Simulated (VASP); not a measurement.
# C₂H₄BrCl: training a force field on the fly

C₂H₄BrCl, molecule in box, 8 atoms in the cell. PBE, machine-learned force field trained on the fly; PAW potentials C, Cl, Br, H (PBE set).

## Input

INCAR.step1:
```
SYSTEM = H4C2BrCl
PREC = Normal ; ENCUT = 400
EDIFF = 1E-5 ; LREAL = .False.
ALGO = Fast ; NELMIN = 4
NELM = 100 ; ISYM = 0
ISMEAR = 0 ; SIGMA = 0.05
LWAVE = .False. ; LCHARG = .False.
IBRION = 0 ; ISIF = 2
TEBEG = 300 ; POTIM = 0.7
RANDOM_SEED = 888227 0 0 ; MDALGO = 1
ANDERSEN_PROB = 0.1 ; NSW = 160
ML_LMLFF = .True. ; ML_MODE = train
ML_CTIFOR = 1E-6 ; ML_WTSIF = 1E-10
ML_NMDINT = 1 ; ML_ICRITERIA = 0
```

INCAR.step2:
```
SYSTEM = H4C2BrCl
PREC = Normal ; ENCUT = 400
EDIFF = 1E-5 ; LREAL = .False.
ALGO = Fast ; NELMIN = 4
NELM = 100 ; ISYM = 0
ISMEAR = 0 ; SIGMA = 0.05
LWAVE = .False. ; LCHARG = .False.
IBRION = 0 ; ISIF = 2
TEBEG = 180 ; POTIM = 0.7
RANDOM_SEED = 583051 0 0 ; MDALGO = 3
LANGEVIN_GAMMA = 10 10 10 10 ; NSW = 2000
TEEND = 375 ; ML_LMLFF = .True.
ML_MODE = train ; ML_CTIFOR = 0.02
ML_WTSIF = 1E-10 ; ML_NMDINT = 2
```

INCAR.step3:
```
SYSTEM = H4C2BrCl
PREC = Normal ; ENCUT = 400
EDIFF = 1E-5 ; LREAL = .False.
ALGO = Fast ; NELMIN = 4
NELM = 100 ; ISYM = 0
ISMEAR = 0 ; SIGMA = 0.05
LWAVE = .False. ; LCHARG = .False.
ML_LMLFF = .True. ; ML_MODE = refit
ML_WTSIF = 1E-10
```

INCAR.step4:
```
SYSTEM = H4C2BrCl
PREC = Normal ; ENCUT = 400
ISYM = 0 ; ISMEAR = 0
SIGMA = 0.05 ; LWAVE = .False.
LCHARG = .False. ; ML_LMLFF = .True.
ML_MODE = run ; NWRITE = 2
IBRION = -1 ; NSW = 0
```

INCAR.step5:
```
SYSTEM = H4C2BrCl
PREC = Normal ; ENCUT = 400
EDIFF = 1E-5 ; LREAL = .False.
ALGO = Fast ; NELMIN = 4
NELM = 100 ; ISYM = 0
ISMEAR = 0 ; SIGMA = 0.05
LWAVE = .False. ; LCHARG = .False.
```

INCAR.step6:
```
SYSTEM = H4C2BrCl
PREC = Normal ; ENCUT = 400
ISYM = 0 ; ISMEAR = 0
SIGMA = 0.05 ; LWAVE = .False.
LCHARG = .False. ; ML_LMLFF = .True.
ML_MODE = run ; NWRITE = 0
IBRION = 2 ; NSW = 300
EDIFFG = -2E-4 ; ISIF = 2
```

KPOINTS:
```
k-points
0
Gamma
  1 1 1
```

POSCAR.step1:
```
H4C2BrCl
1.0
    9.0000000000      0.0000000000      0.0000000000
    0.0000000000      9.0000000000      0.0000000000
    0.0000000000      0.0000000000      8.5000000000
C Cl Br H
2 1 1 4
Direct
    0.5391777800      0.6031944400      0.4956294100
    0.5106333300      0.4390055600      0.5066058800
    0.6661555500      0.3356277700      0.4412529300
    0.3338444500      0.3850833300      0.3873235200
    0.5599666600      0.6357722300      0.3741000000
    0.4430888900      0.6643722300      0.5396058800
    0.6363111100      0.6315055600      0.5665941200
    0.4875222200      0.4024388900      0.6259000000
```

Commands (each step's output is kept before the next begins):
```
cat potpaw_PBE.64/C/POTCAR potpaw_PBE.64/Cl/POTCAR potpaw_PBE.64/Br/POTCAR potpaw_PBE.64/H/POTCAR > POTCAR
cp INCAR.step1 INCAR
cp POSCAR.step1 POSCAR
mpirun -np 4 vasp_gam > vasp.out
cp ML_ABN ../ML_AB
cp CONTCAR POSCAR
cp ../ML_AB ML_AB
cp INCAR.step2 INCAR
mpirun -np 4 vasp_gam > vasp.out
cp ML_ABN ../ML_AB
cp CONTCAR POSCAR
cp ../ML_AB ML_AB
cp INCAR.step3 INCAR
mpirun -np 4 vasp_gam > vasp.out
cp ML_FFN ../ML_FF
cp ../ML_FF ML_FF
rm ML_AB
cp INCAR.step4 INCAR
mpirun -np 4 vasp_gam > vasp.out
cp INCAR.step5 INCAR
mpirun -np 4 vasp_gam > vasp.out
cp INCAR.step6 INCAR
cp POSCAR.step1 POSCAR
mpirun -np 4 vasp_gam > vasp.out
cp CONTCAR ../POSCAR.min
cp CONTCAR POSCAR
cp INCAR.step5 INCAR
mpirun -np 4 vasp_gam > vasp.out
cp INCAR.step4 INCAR
mpirun -np 4 vasp_gam > vasp.out
```

## Result

- Force error of the fit (eV/Å): 0.005
- Energy error of the fit (eV/atom): 0.0000
- DFT steps: 644

The training runs are MD at 180 to 375 K, 1.5 ps in all.

Between the last frame of the training run and the structure relaxed on the force field, the force field gives 0.343 eV and DFT 0.339 eV.

ML_LOGFILE.step1:
```
# STATUS This line describes the overall status of each step.
# STATUS
# STATUS nstep ..... MD time step or input structure counter
# STATUS state ..... One-word description of step action
# STATUS             - "accurate"  (1) : Errors are low, force field is used
# STATUS             - "threshold" (2) : Errors exceeded threshold, structure is sampled from ab initio
# STATUS             - "learning"  (3) : Stored configurations are used for training force field
# STATUS             - "critical"  (4) : Errors are high, ab initio sampling and learning is enforced
# STATUS             - "predict"   (5) : Force field is used in prediction mode only, no error checking
# STATUS             - "predfast"  (6) : Prediction mode only, no error checking, no error estimates
# STATUS             - "interval"  (7) : Errors exceeded threshold, but too close to last sampling (ML_NMDINT)
# STATUS is ........ Integer representation of above one-word description (integer in parenthesis)
# STATUS doabin .... Perform ab initio calculation (T/F)
# STATUS iff ....... Force field available (T/F, False after startup hints to possible convergence problems)
[... 34 lines left out ...]
BEEF                  157   7.44253462E-06   9.83583249E-03   4.88237886E-03   1.00000000E-06   8.88783861E-02   5.88896056E-02
BEEF                  158   7.24275501E-06   9.42671390E-03   4.64073334E-03   1.00000000E-06   8.97497582E-02   5.92014972E-02
BEEF                  159   7.16250009E-06   9.51687843E-03   4.63815123E-03   1.00000000E-06   8.84951523E-02   5.84054519E-02
BEEF                  160   7.66151583E-06   1.01174339E-02   4.88273269E-03   1.00000000E-06   8.88354485E-02   5.89902054E-02
ERR                   157   1.12558657E-04   1.26168181E-02   1.17802006E+00
ERR                   158   1.12302245E-04   1.28420039E-02   1.19367881E+00
ERR                   159   1.13839542E-04   1.26393336E-02   1.19290993E+00
ERR                   160   1.14662273E-04   1.26678169E-02   1.15485596E+00
```

ML_LOGFILE.step2:
```
# STATUS This line describes the overall status of each step.
# STATUS
# STATUS nstep ..... MD time step or input structure counter
# STATUS state ..... One-word description of step action
# STATUS             - "accurate"  (1) : Errors are low, force field is used
# STATUS             - "threshold" (2) : Errors exceeded threshold, structure is sampled from ab initio
# STATUS             - "learning"  (3) : Stored configurations are used for training force field
# STATUS             - "critical"  (4) : Errors are high, ab initio sampling and learning is enforced
# STATUS             - "predict"   (5) : Force field is used in prediction mode only, no error checking
# STATUS             - "predfast"  (6) : Prediction mode only, no error checking, no error estimates
# STATUS             - "interval"  (7) : Errors exceeded threshold, but too close to last sampling (ML_NMDINT)
# STATUS is ........ Integer representation of above one-word description (integer in parenthesis)
# STATUS doabin .... Perform ab initio calculation (T/F)
# STATUS iff ....... Force field available (T/F, False after startup hints to possible convergence problems)
[... 34 lines left out ...]
BEEF                 1997   1.31306601E-05   8.12495244E-03   3.79596437E-03   8.64379209E-03   6.72312379E-02   4.55599186E-02
BEEF                 1998   1.37355536E-05   8.53007173E-03   3.98282374E-03   8.64379209E-03   6.80673736E-02   4.62707960E-02
BEEF                 1999   1.17355892E-05   8.20057080E-03   3.85969546E-03   8.50911766E-03   6.81284026E-02   4.62000857E-02
BEEF                 2000   1.23824868E-05   8.73941443E-03   4.08982025E-03   8.50911766E-03   7.01541184E-02   4.74809644E-02
ERR                  1886   1.21072215E-04   1.43400395E-02   8.05704017E-01
ERR                  1959   1.21086097E-04   1.42910635E-02   8.37977561E-01
ERR                  1976   1.19845117E-04   1.43124745E-02   8.13448571E-01
ERR                  1999   1.21024560E-04   1.43186438E-02   8.09958905E-01
```

ML_LOGFILE.step3:
```
# STATUS This line describes the overall status of each step.
# STATUS
# STATUS nstep ..... MD time step or input structure counter
# STATUS state ..... One-word description of step action
# STATUS             - "accurate"  (1) : Errors are low, force field is used
# STATUS             - "threshold" (2) : Errors exceeded threshold, structure is sampled from ab initio
# STATUS             - "learning"  (3) : Stored configurations are used for training force field
# STATUS             - "critical"  (4) : Errors are high, ab initio sampling and learning is enforced
# STATUS             - "predict"   (5) : Force field is used in prediction mode only, no error checking
# STATUS             - "predfast"  (6) : Prediction mode only, no error checking, no error estimates
# STATUS             - "interval"  (7) : Errors exceeded threshold, but too close to last sampling (ML_NMDINT)
# STATUS is ........ Integer representation of above one-word description (integer in parenthesis)
# STATUS doabin .... Perform ab initio calculation (T/F)
# STATUS iff ....... Force field available (T/F, False after startup hints to possible convergence problems)
[... 20 lines left out ...]
# BEEF bee_ave_stress ... Bayesian error estimate of stresses (average) (kB)
# BEEF              nstep       bee_energy    bee_max_force    bee_ave_force        threshold   bee_max_stress   bee_ave_stress
# BEEF                  2                3                4                5                6                7                8
# SPRSC This line shows the results of sparsification regarding the number
# SPRSC of reference structures and local reference configurations.
# SPRSC
STATUS                  0  learning  3      T      F         0         0
STATUS                  1  accurate  1      F      T         1         1
SPRSC                   0       644       644 C        399       399 Cl       189       189 Br       201       201 H        722       722
ERR                     0   4.84160262E-05   5.07092381E-03   9.04871815E-01
```

Limits: the nuclei move classically.

VASP 6.6.1 took 1405 s on 4 cores (Intel Xeon 6975P-C (Granite Rapids)), a shared host.
